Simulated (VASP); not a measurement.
# Nb2SnSe (Amm2) in VASP: notebook, part 2 of 2

VASP 6.6.1. Earlier steps stand in the parts before.

### Step 3. Relaxation of cell and atoms, PBE

This run uses another cell than the first one, of 26.84 Å³/atom, 1.191 times its volume.

File INCAR:

```
PREC     = Normal         # precision mode
ENCUT    = 520            # plane-wave cutoff, eV
EDIFF    = 1E-4           # SCF threshold, eV
ISMEAR   = 0              # smearing method
SIGMA    = 0.15           # smearing width, eV
LREAL    = F              # projectors in reciprocal space
LASPH    = T              # aspherical terms in the spheres
NELM     = 60             # most SCF steps
ALGO     = Fast           # electronic algorithm
ISIF     = 3              # what is computed and relaxed
LWAVE    = F              # write WAVECAR
LCHARG   = F              # write CHGCAR
GGA      = PE             # functional
IBRION   = 2              # ionic algorithm
NSW      = 24             # ionic steps
EDIFFG   = -0.08          # ionic threshold
```

File KPOINTS:

```
Automatic mesh
0
Gamma
  4 4 4
```

File POSCAR:

```
Nb2SnSe
1.0
   -2.6911933000      2.9796910000      3.3467433200
    2.6911933000     -2.9796910000      3.3467433200
    2.6911933000      2.9796910000     -3.3467433200
Nb Sn Se
2 1 1
Direct
    0.7610033100      0.0000000000      0.7610033100
    0.2389966900      0.0000000000      0.2389966900
    0.5000000000      0.5000000000      0.0000000000
    0.0000000000      0.5000000000      0.5000000000
```

Potentials or basis: VASP PAW PBE potentials, release 64 (Nb_sv, Sn_d, Se).

Started as:

```sh
$ cat potpaw_PBE.64/Nb_sv/POTCAR potpaw_PBE.64/Sn_d/POTCAR potpaw_PBE.64/Se/POTCAR > POTCAR
$ mpirun -np 1 vasp_std > vasp.out
```

OUTCAR:

```text
PREC = Normal
   ENCUT = 520
   EDIFF = 1E-4
   ISMEAR = 0
   LREAL = F
   LASPH = T
   NELM = 60
   ISIF = 3
   GGA = PE
   IBRION = 2
   NSW = 24
   EDIFFG = -0.08

 ion  position               nearest neighbor table
   1  0.761  0.000  0.761-   2 2.85   3 3.11   3 3.11
   2  0.239  0.000  0.239-   1 2.85   3 3.11   3 3.11
   3  0.500  0.500  0.000-   4 2.98   4 2.98   1 3.11   1 3.11   2 3.11   2 3.11
   4  0.000  0.500  0.500-   3 2.98   3 2.98

  LATTYP: Found a body centered orthorhombic cell.
 ALAT       =     5.3823866000
 B/A-ratio  =     1.1072006608
 C/A-ratio  =     1.2435908339

  Lattice vectors:

 A1 = (  -2.6911933000,   2.9796910000,   3.3467433200)
 A2 = (   2.6911933000,  -2.9796910000,   3.3467433200)
 A3 = (   2.6911933000,   2.9796910000,  -3.3467433200)

Analysis of symmetry for initial positions (statically):
=====================================================================
 Subroutine PRICEL returns:
 Original cell was already a primitive cell.

 Routine SETGRP: Setting up the symmetry group for a
 body centered orthorhombic supercell.

 Subroutine GETGRP returns: Found  8 space group operations
 (whereof  8 operations were pure point group operations)
 out of a pool of  8 trial point group operations.

The static configuration has the point symmetry D_2h.

Analysis of symmetry for dynamics (positions and initial velocities):
=====================================================================
 Subroutine PRICEL returns:
 Original cell was already a primitive cell.

 Routine SETGRP: Setting up the symmetry group for a
 body centered orthorhombic supercell.

 Subroutine GETGRP returns: Found  8 space group operations
 (whereof  8 operations were pure point group operations)
 out of a pool of  8 trial point group operations.

The dynamic configuration has the point symmetry D_2h.

 Subroutine INISYM returns: Found  8 space group operations
 (whereof  8 operations are pure point group operations),
 and found     1 'primitive' translations

----------------------------------------------------------------------------------------

                                     Primitive cell

  volume of cell :     107.3491

  direct lattice vectors                    reciprocal lattice vectors
    -2.691193300  2.979691000  3.346743320     0.000000000  0.167802635  0.149398969
     2.691193300 -2.979691000  3.346743320     0.185791188  0.000000000  0.149398969
     2.691193300  2.979691000 -3.346743320     0.185791188  0.167802635  0.000000000

  length of vectors
     5.227023119  5.227023119  5.227023119     0.224672597  0.238408090  0.250351932

  position of ions in fractional coordinates (direct lattice)
     0.761003310  0.000000000  0.761003310
     0.238996690  0.000000000  0.238996690
     0.500000000  0.500000000  0.000000000
     0.000000000  0.500000000  0.500000000

  ion indices of the primitive-cell ions
   primitive index   ion index
                 1           1
                 2           2
                 3           3
                 4           4

----------------------------------------------------------------------------------------

 KPOINTS: Automatic mesh

[... 52 lines left out ...]
   ISTART =      0    job   : 0-new  1-cont  2-samecut
   ICHARG =      2    charge: 1-file 2-atom 10-const
   ISPIN  =      1    spin polarized calculation?
   LNONCOLLINEAR =      F non collinear calculations
   LSORBIT =      F    spin-orbit coupling
   LASPH  =      T    aspherical Exc in radial PAW
   ENCUT  =  520.0 eV  38.22 Ry    6.18 a.u.   9.72  9.72  9.72*2*pi/ulx,y,z
   NELM   =     60;   NELMIN=  2; NELMDL= -5     # of ELM steps
   EDIFF  = 0.1E-03   stopping-criterion for ELM
   LREAL  =      F    real-space projection
   EDIFFG = -.8E-01   stopping-criterion for IOM
   NSW    =     24    number of steps for IOM
   IBRION =      2    ionic relax: 0-MD 1-quasi-New 2-CG
   NFREE  =      1    steps in history (QN), initial steepest desc. (CG)
   ISIF   =      3    stress and relaxation
   ISYM   =      2    0-nonsym 1-usesym 2-fastsym
   POTIM  = 0.5000    time-step for ionic-motion
   TEBEG  =    0.0;   TEEND  =   0.0 temperature during run
   PSTRESS=    0.0 pullay stress
   NELECT =      46.0000    total number of electrons
   NUPDOWN=      -1.0000    fix difference up-down
   EMIN   =  10.00;   EMAX   =-10.00  energy-range for DOS
   EFERMI =   0.00;   METHOD = LEGACY
   ISMEAR =     0;   SIGMA  =   0.15  broadening in eV -4-tet -1-fermi 0-gaus
   EFERMI_NEDOS =   21; number of points for ismear=-14 and -15
   IALGO  =     68    algorithm
   IMIX   =      4    mixing-type and parameters
     AMIX     =   0.40;   BMIX     =  1.00
     AMIX_MAG =   1.60;   BMIX_MAG =  1.00
  volume/ion in A,a.u.               =      26.84       181.11
  Fermi-wavevector in a.u.,A,eV,Ry     =   1.234226  2.332348 20.725934  1.523313
  Thomas-Fermi vector in A             =   2.368924
   LORBIT       =      0    0 simple, 1 ext, 2 COOP (PROOUT), +10 PAW based schemes
   GGA     = PE    functional components
   LHFCALC =     F    Hartree Fock is set to
   AEXX    =    0.0000 exact exchange contribution
   IVDW    =     0    specifies the selected vdW correction
   LEPSILON=     F    determine dielectric tensor
   LRPA    =     F    only Hartree local field effects (RPA)
 conjugate gradient relaxation of ions
 non-spin polarized calculation
 RMM-DIIS sequential band-by-band and
 Gauss-broadening in eV      SIGMA  =   0.15
  energy-cutoff  :      520.00
  volume of cell :      107.35
 maximum number of plane-waves:      2904
   NGX = 19   NGY = 19   NGZ = 19

--------------------------------------- Ionic step        1  -------------------------------------------

 number of electron      45.9999987 magnetization

 Free energy of the ion-electron system (eV)
  ---------------------------------------------------
  ext. energy  EPLUGINS =         0.00000000
  ---------------------------------------------------
  free energy    TOTEN  =       -24.36152668 eV

  energy without entropy =      -24.28252342  energy(sigma->0) =      -24.32202505

------------------------ aborting loop because EDIFF is reached ----------------------------------------

  FORCE on cell =-STRESS in cart. coord.  units (eV):
  Direction    XX          YY          ZZ          XY          YZ          ZX
  --------------------------------------------------------------------------------------
  -------------------------------------------------------------------------------------
  Total      -10.7288946     -7.8004381    -10.1501933     -0.0000000      0.0000000      0.0000000
  in kB     -160.1279134   -116.4209287   -151.4908414     -0.0000000      0.0000000      0.0000000
  external PRESSURE =    -142.6798945 kB  Pullay stress =       0.0000000 kB
[... 63 lines left out ...]
--------------------------------------- Ionic step        3  -------------------------------------------

 number of electron      45.9999990 magnetization

 E-fermi :   9.7031     XC(G=0): -11.3360

 val. band max:        9.7028379995   @ k =  -0.2500  -0.2500   0.2500
 cond. band min:       9.7252779143   @ k =   0.2500   0.2500   0.0000
 fundamental gap:      0.0224399148
 Fermi energy:         9.7031331396

 k-point     1 :       0.0000    0.0000    0.0000
  band No.  band energies     occupation
      1     -45.6268      2.00000
      2     -45.4555      2.00000
      3     -22.1860      2.00000
      4     -21.8140      2.00000
      5     -21.7192      2.00000
      6     -21.6759      2.00000
[... 560 lines left out ...]
  FREE ENERGIE OF THE ION-ELECTRON SYSTEM (eV)
  ---------------------------------------------------
  free  energy   TOTEN  =       -25.7856603986 eV

  energy  without entropy=      -25.7315348421  energy(sigma->0) =      -25.75859762

[... ionic steps 4 to 14 ...]

--------------------------------------- Ionic step       15  -------------------------------------------

 number of electron      45.9999992 magnetization

------------------------ aborting loop because EDIFF is reached ----------------------------------------
[... 71 lines left out ...]
--------------------------------------- Ionic step       17  -------------------------------------------

 number of electron      45.9999994 magnetization

 Free energy of the ion-electron system (eV)
  ---------------------------------------------------
  ext. energy  EPLUGINS =         0.00000000
  ---------------------------------------------------
  free energy    TOTEN  =       -27.95782384 eV

  energy without entropy =      -27.92076163  energy(sigma->0) =      -27.93929274

 E-fermi :  10.6402     XC(G=0): -11.9503

 val. band max:       10.6380508299   @ k =   0.5000   0.2500  -0.0000
 cond. band min:      10.6701089640   @ k =  -0.2500   0.2500   0.2500
 fundamental gap:      0.0320581340
 Fermi energy:        10.6401852866

 k-point     1 :       0.0000    0.0000    0.0000
  band No.  band energies     occupation
      1     -44.5609      2.00000
      2     -44.5092      2.00000
      3     -20.7124      2.00000
      4     -20.7081      2.00000
      5     -20.6972      2.00000
      6     -20.5371      2.00000
[... 560 lines left out ...]
  FREE ENERGIE OF THE ION-ELECTRON SYSTEM (eV)
  ---------------------------------------------------
  free  energy   TOTEN  =       -27.9578238388 eV

  energy  without entropy=      -27.9207616320  energy(sigma->0) =      -27.93929274

 reached required accuracy - stopping structural energy minimisation
```

It took 21 min on 1 thread of Intel Xeon Platinum 8175M at 2.50GHz (Skylake/Cascade Lake), shared host; peak memory 0.22 GiB.

What came out:

- Free energy: -27.9578 eV
- Relaxed volume: 18.75 Å³/atom
- Relaxed cell: a = 4.735 Å, b = 4.735 Å, c = 4.735 Å, α = 120.80°, β = 89.93°, γ = 119.28°
- Space group after relaxing (to 0.05 Å): Immm (No. 71)
- Energy gained by relaxing: 899.1 meV/atom
- Ionic steps: 17
- Pressure after relaxing: 0.0 GPa
- Largest force after relaxing: 0.038 eV/Å
- Band gap on the k mesh: none (metal or under the smearing width)

Forces in eV/Å, atoms in the order of the input:
```
Nb   0.000 -0.038  0.000
Nb   0.000  0.038  0.000
Sn   0.000  0.000  0.000
Se   0.000  0.000  0.000
```

Stress tensor (GPa, compression positive):
```
-0.43  0.00  0.00
 0.00  0.49  0.00
 0.00  0.00 -0.20
```

The path:
```tsv
step	energy change (eV)	largest force (eV/Å)	pressure (GPa)	volume (Å³)
1	0.0000	0.4918	-14.27	107.35
2	-1.0652	0.4060	15.45	74.30
3	-1.4241	0.1013	0.53	83.07
4	-2.5211	0.1573	5.76	74.43
5	-2.7821	0.5021	14.67	69.41
6	-3.4522	0.4949	4.26	73.04
7	-3.5623	0.2829	2.59	73.71
8	-3.5279	0.2076	0.41	75.02
9	-3.5655	0.2761	1.79	74.08
10	-3.5662	0.2836	1.89	74.00
11	-3.5914	0.1193	0.24	74.87
12	-3.5932	0.0387	-0.73	75.36
13	-3.5941	0.0651	-0.51	75.22
14	-3.5940	0.0755	-0.37	75.13
15	-3.5941	0.0675	-0.42	75.17
16	-3.5942	0.0594	-0.26	75.19
17	-3.5963	0.0385	-0.05	74.99
```

Final structure:
```
Nb Sn Se
1.0
    -2.33857    3.34985    2.39302
     2.33857   -3.34985    2.39302
     2.33857    3.34985   -2.39302
Nb Sn Se
2 1 1
Direct
  0.76453 0.00000 0.76453
  0.23547 0.00000 0.23547
  0.50000 0.50000 0.00000
  0.00000 0.50000 0.50000
```

Levels at points of the mesh, in eV from the Fermi level:
| k point | band 21 | band 22 | band 23 | band 24 | band 25 | band 26 |
| --- | --- | --- | --- | --- | --- | --- |
| (0.00, 0.00, 0.00) | 0.17 | 0.18 | 0.42 | 1.44 | 1.50 | 1.54 |
| (0.50, 0.00, 0.00) | -2.35 | -0.53 | -0.32 | 0.05 | 0.14 | 1.11 |
| (0.00, 0.50, 0.00) | -1.42 | -1.38 | 0.06 | 0.17 | 1.42 | 1.71 |
| (0.50, 0.50, 0.00) | -2.46 | -0.58 | -0.35 | -0.07 | 0.17 | 0.99 |
| (0.50, 0.50, 0.50) | -1.43 | -1.42 | 0.22 | 0.23 | 1.06 | 1.78 |

Caveat: the k mesh is coarse (spacing up to 0.39 Å⁻¹), so the values aren't converged; the volume moved by over 15 % at a fixed basis, so the end points are rough; the relaxation stopped at a loose force limit of 0.08 eV/Å, so its end isn't a converged minimum.
